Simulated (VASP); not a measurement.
Level of theory: LDA (Ceperley-Alder, Perdew-Zunger), VASP's LDA PAW potentials (set 64) (plane waves; VASP).

VASP input:

**INCAR**
```
ALGO  =  Normal
EDIFF  =  1E-09
ENCUT  =  420
ISIF  =  2
ISMEAR  =  -1
LASPH  =  .True.
LCHARG  =  .False.
LMAXMIX  =  4
LREAL  =  .False.
LWAVE  =  .False.
NELM  =  100
PREC  =  Accurate
SIGMA  =  0.05
SYSTEM  =  SnS
```

### KPOINTS
```
Automatic mesh
0
Gamma
 3 6 6
```

File POSCAR:
```
SnS
1
   11.5708750000     0.0000000000     0.0000000000
    0.0000000000     4.0189830000     0.0000000000
    0.0000000000     0.0000000000     4.6039750000
Sn S
4 4
Direct
  0.6216300000   0.2500000000   0.3695400000
  0.3783700000   0.7500000000   0.6304600000
  0.8783700000   0.7500000000   0.8695400000
  0.1216300000   0.2500000000   0.1304600000
  0.3475000000   0.2500000000   0.0106000000
  0.6525000000   0.7500000000   0.9894000000
  0.1525000000   0.7500000000   0.5106000000
  0.8475000000   0.2500000000   0.4894000000
```

POTCAR, in this order: Sn_d S (LDA.64 set). Program: vasp_std.

Q: Predict the energy per atom (σ→0), pressure.

A: 
| Property | Result |
|---|---|
| energy per atom (σ→0) | -4.997 eV/atom |
| pressure | -5.11 GPa |

### OSZICAR
```
...
DAV:  10    -0.399729019217E+02    0.74946E-05   -0.89511E-04  4256   0.155E-01    0.867E-02
DAV:  11    -0.399729315565E+02   -0.29635E-04   -0.24000E-04  4344   0.647E-02    0.240E-02
DAV:  12    -0.399729156194E+02    0.15937E-04   -0.73591E-05  4216   0.378E-02    0.982E-03
DAV:  13    -0.399729158245E+02   -0.20508E-06   -0.71817E-06  3504   0.135E-02    0.376E-03
DAV:  14    -0.399729158758E+02   -0.51303E-07   -0.78992E-07  3640   0.460E-03    0.167E-03
DAV:  15    -0.399729158786E+02   -0.27412E-08   -0.44394E-08  3848   0.118E-03    0.487E-04
DAV:  16    -0.399729158788E+02   -0.22737E-09   -0.37882E-09  3040   0.290E-04
   1 F= -.39972916E+02 E0= -.39972914E+02  d E =-.388388E-05
```

The structure comes from a computed database's SnS entry; how it stands against other phases isn't given here. The cell was not relaxed at this level. The run is one of a series of settings (EDIFF = 1E-09, ENCUT = 420, KPOINTS 3×6×6 Γ-centred mesh against the base run), some of them coarse on purpose.
